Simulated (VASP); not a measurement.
# CsRe (F-43m) in VASP: relaxation of cell and atoms with PBEsol

Aim: the relaxation of cell and atoms of CsRe with PBEsol.

All numbers are computed with VASP 6.6.1; they aren't measurements. Logs are shortened: lines on timing, memory, paths and dates and some standing lists are left out, and cuts for length are marked.

### 1 The structure

The structure is cubic, space group F-43m (No. 216). Conventional cell: a = 6.845 Å, b = 6.845 Å, c = 6.845 Å, α = 90.00°, β = 90.00°, γ = 90.00°. Cs (site symmetry -43m) is surrounded by 4 Re at 2.96 Å. Re (site symmetry -43m) has 4 Cs at 2.96 Å as nearest neighbours.

The cell was built by a generator and needn't be a form met in nature.

### 2 Relaxation of cell and atoms, PBEsol, target pressure 30 GPa, at which the enthalpy is minimised

File INCAR:

```
SYSTEM = CsRe
PREC = Accurate
ENCUT = 600
EDIFF = 1E-7
ISMEAR = -1
SIGMA = 0.05
LREAL = .FALSE.
LASPH = .TRUE.
NELM = 100
ALGO = Fast
ISIF = 3
LWAVE = .FALSE.
LCHARG = .FALSE.
GGA = PS
IBRION = 2
NSW = 40
EDIFFG = -0.01
PSTRESS = 300
```

File KPOINTS:

```
regular mesh
0
G
  7 7 7
  0 0 0
```

File POSCAR:

```
CsRe
1.0
    0.0000000000      3.4223023900      3.4223023900
    3.4223023900      0.0000000000      3.4223023900
    3.4223023900      3.4223023900      0.0000000000
Cs Re
1 1
Direct
    0.2500000000      0.2500000000      0.2500000000
    0.5000000000      0.5000000000      0.5000000000
```

Potentials or basis: VASP PAW PBE potentials, release 64 (Cs_sv, Re).

Run with:

```
$ cat potpaw_PBE.64/Cs_sv/POTCAR potpaw_PBE.64/Re/POTCAR > POTCAR
$ mpirun -np 1 vasp_std > vasp.out
```

OUTCAR:

```text
SYSTEM = CsRe
   PREC = Accurate
   ENCUT = 600
   EDIFF = 1E-7
   ISMEAR = -1
   LREAL = .FALSE.
   LASPH = .TRUE.
   NELM = 100
   ISIF = 3
   GGA = PS
   IBRION = 2
   NSW = 40
   EDIFFG = -0.01
   PSTRESS = 300

 ion  position               nearest neighbor table
   1  0.250  0.250  0.250-   2 2.96   2 2.96   2 2.96   2 2.96
   2  0.500  0.500  0.500-   1 2.96   1 2.96   1 2.96   1 2.96

  LATTYP: Found a face centered cubic cell.
 ALAT       =     6.8446047800

  Lattice vectors:

 A1 = (   0.0000000000,   3.4223023900,   3.4223023900)
 A2 = (   3.4223023900,   0.0000000000,   3.4223023900)
 A3 = (   3.4223023900,   3.4223023900,   0.0000000000)

Analysis of symmetry for initial positions (statically):
=====================================================================
 Subroutine PRICEL returns:
 Original cell was already a primitive cell.

 Routine SETGRP: Setting up the symmetry group for a
 face centered cubic supercell.

 Subroutine GETGRP returns: Found 24 space group operations
 (whereof 24 operations were pure point group operations)
 out of a pool of 48 trial point group operations.

The static configuration has the point symmetry T_d .

Analysis of symmetry for dynamics (positions and initial velocities):
=====================================================================
 Subroutine PRICEL returns:
 Original cell was already a primitive cell.

 Routine SETGRP: Setting up the symmetry group for a
 face centered cubic supercell.

 Subroutine GETGRP returns: Found 24 space group operations
 (whereof 24 operations were pure point group operations)
 out of a pool of 48 trial point group operations.

The dynamic configuration has the point symmetry T_d .

 Subroutine INISYM returns: Found 24 space group operations
 (whereof 24 operations are pure point group operations),
 and found     1 'primitive' translations

----------------------------------------------------------------------------------------

                                     Primitive cell

  volume of cell :      80.1651

  direct lattice vectors                    reciprocal lattice vectors
     0.000000000  3.422302390  3.422302390    -0.146100474  0.146100474  0.146100474
     3.422302390  0.000000000  3.422302390     0.146100474 -0.146100474  0.146100474
     3.422302390  3.422302390  0.000000000     0.146100474  0.146100474 -0.146100474

  length of vectors
     4.839866454  4.839866454  4.839866454     0.253053443  0.253053443  0.253053443

  position of ions in fractional coordinates (direct lattice)
     0.250000000  0.250000000  0.250000000
     0.500000000  0.500000000  0.500000000

  ion indices of the primitive-cell ions
   primitive index   ion index
                 1           1
                 2           2

----------------------------------------------------------------------------------------

 KPOINTS: regular mesh

Automatic generation of k-mesh.
 Grid dimensions read from file:
 generate k-points for:    7    7    7

 Generating k-lattice:

  Cartesian coordinates                     Fractional coordinates (reciprocal lattice)
    -0.020871496  0.020871496  0.020871496     0.142857143  0.000000000  0.000000000
     0.020871496 -0.020871496  0.020871496     0.000000000  0.142857143  0.000000000
     0.020871496  0.020871496 -0.020871496     0.000000000  0.000000000  0.142857143

  Length of vectors
     0.036150492  0.036150492  0.036150492

  Shift w.r.t. Gamma in fractional coordinates (k-lattice)
     0.000000000  0.000000000  0.000000000

 Subroutine IBZKPT returns following result:
 ===========================================

 Found     20 irreducible k-points:

 Following reciprocal coordinates:
            Coordinates               Weight
  0.000000  0.000000  0.000000      1.000000
  0.142857  0.000000  0.000000      8.000000
  0.285714  0.000000  0.000000      8.000000
  0.428571  0.000000  0.000000      8.000000
  0.142857  0.142857  0.000000      6.000000
  0.285714  0.142857  0.000000     24.000000
[... 12 lines left out ...]
 -0.428571  0.428571  0.142857     24.000000
 -0.285714  0.428571  0.142857     24.000000
   k-points           NKPTS =     20   k-points in BZ     NKDIM =     20   number of bands    NBANDS=     12
   number of dos      NEDOS =    301   number of ions     NIONS =      2
   total plane-waves  NPLWV =  64000
   dimension x,y,z NGX =    40 NGY =   40 NGZ =   40
   dimension x,y,z NGXF=    80 NGYF=   80 NGZF=   80
   ions per type =               1   1
   NGX,Y,Z   is equivalent  to a cutoff of  13.74, 13.74, 13.74 a.u.
   NGXF,Y,Z  is equivalent  to a cutoff of  27.48, 27.48, 27.48 a.u.
 SYSTEM =  CsRe
   PREC   = accura    normal or accurate (medium, high low for compatibility)
   ISTART =      0    job   : 0-new  1-cont  2-samecut
   ICHARG =      2    charge: 1-file 2-atom 10-const
   ISPIN  =      1    spin polarized calculation?
   LNONCOLLINEAR =      F non collinear calculations
   LSORBIT =      F    spin-orbit coupling
   LASPH  =      T    aspherical Exc in radial PAW
   ENCUT  =  600.0 eV  44.10 Ry    6.64 a.u.   9.67  9.67  9.67*2*pi/ulx,y,z
   NELM   =    100;   NELMIN=  2; NELMDL= -5     # of ELM steps
   EDIFF  = 0.1E-06   stopping-criterion for ELM
   LREAL  =      F    real-space projection
   EDIFFG = -.1E-01   stopping-criterion for IOM
   NSW    =     40    number of steps for IOM
   IBRION =      2    ionic relax: 0-MD 1-quasi-New 2-CG
   NFREE  =      1    steps in history (QN), initial steepest desc. (CG)
   ISIF   =      3    stress and relaxation
   ISYM   =      2    0-nonsym 1-usesym 2-fastsym
   POTIM  = 0.5000    time-step for ionic-motion
   TEBEG  =    0.0;   TEEND  =   0.0 temperature during run
   PSTRESS=  300.0 pullay stress
   NELECT =      16.0000    total number of electrons
   NUPDOWN=      -1.0000    fix difference up-down
   EMIN   =  10.00;   EMAX   =-10.00  energy-range for DOS
   EFERMI =   0.00;   METHOD = LEGACY
   ISMEAR =    -1;   SIGMA  =   0.05  broadening in eV -4-tet -1-fermi 0-gaus
   EFERMI_NEDOS =   21; number of points for ismear=-14 and -15
   IALGO  =     68    algorithm
   IMIX   =      4    mixing-type and parameters
     AMIX     =   0.40;   BMIX     =  1.00
     AMIX_MAG =   1.60;   BMIX_MAG =  1.00
  volume/ion in A,a.u.               =      40.08       270.49
  Fermi-wavevector in a.u.,A,eV,Ry     =   0.956724  1.807945 12.453683  0.915320
  Thomas-Fermi vector in A             =   2.085677
   LORBIT       =      0    0 simple, 1 ext, 2 COOP (PROOUT), +10 PAW based schemes
   GGA     = PS    functional components
   LHFCALC =     F    Hartree Fock is set to
   AEXX    =    0.0000 exact exchange contribution
   IVDW    =     0    specifies the selected vdW correction
   LEPSILON=     F    determine dielectric tensor
   LRPA    =     F    only Hartree local field effects (RPA)
 conjugate gradient relaxation of ions
 non-spin polarized calculation
 RMM-DIIS sequential band-by-band and
  energy-cutoff  :      600.00
  volume of cell :       80.17
 maximum number of plane-waves:      2698
   NGX = 19   NGY = 19   NGZ = 19

--------------------------------------- Ionic step        1  -------------------------------------------

 number of electron      16.0000000 magnetization

 Free energy of the ion-electron system (eV)
  ---------------------------------------------------
  ext. energy  EPLUGINS =         0.00000000
  ---------------------------------------------------
  free energy    TOTEN  =        -5.64353052 eV

  energy without entropy =       -5.58133782  energy(sigma->0) =       -5.61243417

------------------------ aborting loop because EDIFF is reached ----------------------------------------

  FORCE on cell =-STRESS in cart. coord.  units (eV):
  Direction    XX          YY          ZZ          XY          YZ          ZX
  --------------------------------------------------------------------------------------
  -------------------------------------------------------------------------------------
  Total       -1.4731805     -1.4731805     -1.4731805      0.0000000      0.0000000      0.0000000
  in kB      -29.4429558    -29.4429558    -29.4429558      0.0000000      0.0000000      0.0000000
  external PRESSURE =    -329.4429558 kB  Pullay stress =     300.0000000 kB
[... 25 lines left out ...]
--------------------------------------- Ionic step        2  -------------------------------------------

 number of electron      16.0000000 magnetization

 E-fermi :  20.7144     XC(G=0): -16.8254

 val. band max:       20.6987848969   @ k =   0.2857   0.2857   0.0000
 cond. band min:      20.7587723799   @ k =  -0.1429   0.1429   0.0000
 fundamental gap:      0.0599874830
 Fermi energy:        20.7144346539

 k-point     1 :       0.0000    0.0000    0.0000
  band No.  band energies     occupation
      1     -11.2815      2.00000
      2       1.3939      2.00000
      3       1.3939      2.00000
      4       1.3939      2.00000
      5      10.7153      2.00000
      6      10.7153      2.00000
      7      18.5599      2.00000
      8      21.1351      0.00044
      9      21.1351      0.00044
     10      21.1975      0.00013
     11      36.9345      0.00000
     12      37.0640      0.00000
[... 354 lines left out ...]
  energy  without entropy=       -5.7347667080  energy(sigma->0) =       -5.76699617

  enthalpy is  TOTEN    =         7.7282198685 eV   P V=       13.5274454978

 E-fermi :   2.3883     XC(G=0):  -9.5456

 val. band max:        2.3789684467   @ k =  -0.2857   0.2857   0.0000
 cond. band min:       2.4087462740   @ k =   0.2857   0.2857   0.0000
 fundamental gap:      0.0297778273
 Fermi energy:         2.3882771920

 k-point     1 :       0.0000    0.0000    0.0000
  band No.  band energies     occupation
      1     -20.0222      2.00000
      2      -7.0059      2.00000
      3      -7.0059      2.00000
      4      -7.0059      2.00000
      5      -0.0528      2.00000
      6       1.3543      2.00000
      7       1.3543      2.00000
      8       3.1257      0.00000
      9       3.1260      0.00000
     10       3.1264      0.00000
     11       5.8408      0.00000
     12       5.8410      0.00000
[... 271 lines left out ...]
 k-point    20 :      -0.2857    0.4286    0.1429
  band No.  band energies     occupation
      1     -19.8798      2.00000
      2      -7.5094      2.00000
      3      -7.2320      2.00000
      4      -6.9723      2.00000
      5       0.6651      2.00000
      6       1.0023      2.00000
      7       1.6691      2.00000
      8       2.2924      1.74370
      9       2.6831      0.00548
     10       3.5330      0.00000
     11       5.5427      0.00000
     12       6.3303      0.00000

[... ionic steps 4 to 8 ...]

--------------------------------------- Ionic step        9  -------------------------------------------

 number of electron      16.0000000 magnetization

------------------------ aborting loop because EDIFF is reached ----------------------------------------
[... 71 lines left out ...]
--------------------------------------- Ionic step       11  -------------------------------------------

 number of electron      16.0000000 magnetization

 Free energy of the ion-electron system (eV)
  ---------------------------------------------------
  ext. energy  EPLUGINS =         0.00000000
  ---------------------------------------------------
  free energy    TOTEN  =        -5.01290445 eV

  energy without entropy =       -4.97032525  energy(sigma->0) =       -4.99161485

 E-fermi :   5.6367     XC(G=0): -11.3442

 val. band max:        5.6327323294   @ k =  -0.1429   0.1429   0.0000
 cond. band min:       5.6587240060   @ k =  -0.4286   0.1429   0.0000
 fundamental gap:      0.0259916765
 Fermi energy:         5.6367407617

 k-point     1 :       0.0000    0.0000    0.0000
  band No.  band energies     occupation
      1     -18.3068      2.00000
      2      -5.2968      2.00000
      3      -5.2968      2.00000
      4      -5.2968      2.00000
      5       3.2432      2.00000
      6       3.2846      2.00000
      7       3.2846      2.00000
      8       7.0403      0.00000
      9       7.0403      0.00000
     10       7.0403      0.00000
     11       9.7136      0.00000
     12       9.7136      0.00000
[... 316 lines left out ...]
  energy  without entropy=       -4.9703252485  energy(sigma->0) =       -4.99161485

  enthalpy is  TOTEN    =         3.4771545234 eV   P V=        8.4900589701

 reached required accuracy - stopping structural energy minimisation
```

It took 11 min on 1 thread of Intel Xeon Platinum 8488C (Sapphire Rapids), shared host; peak memory 0.3 GiB.

Results:

- Free energy: -5.0129 eV
- Relaxed volume: 22.67 Å³/atom
- Relaxed cell: a = 4.003 Å, b = 4.003 Å, c = 4.003 Å, α = 60.00°, β = 60.00°, γ = 60.00°
- Space group after relaxing (to 0.05 Å): F-43m (No. 216)
- Energy change on relaxing (the enthalpy is what falls): +315.3 meV/atom
- Ionic steps: 11
- Pressure after relaxing: 30.0 GPa
- Band gap on the k mesh: none (metal or under the smearing width)

The path:
```csv
step,energy change (eV),largest force (eV/Å),pressure (GPa),volume (Å³)
1,0.0000,0.0000,-2.94,80.17
2,68.0344,0.0000,1637.49,17.52
3,-0.1557,0.0000,-3.23,72.24
4,-0.2665,0.0000,-2.22,66.03
5,3.9532,0.0000,106.37,36.58
6,-0.1228,0.0000,9.19,51.88
7,1.2103,0.0000,43.65,42.79
8,0.5396,0.0000,27.88,45.85
9,0.6413,0.0000,30.25,45.29
10,0.6033,0.0000,29.36,45.49
11,0.6306,0.0000,29.99,45.34
```

Final structure:
```xyz
2
Lattice="0.0000 2.8302 2.8302 2.8302 0.0000 2.8302 2.8302 2.8302 0.0000" Properties=species:S:1:pos:R:3 pbc="T T T"
Cs    1.4151    1.4151    1.4151
Re    2.8302    2.8302    2.8302
```

Caveat: the cell is relaxed towards a set pressure, so the enthalpy falls and the energy may rise; the volume moved by over 15 % at a fixed basis, so the end points are rough; the PAW data sets were made with another functional, which shifts forces and pressure a little.
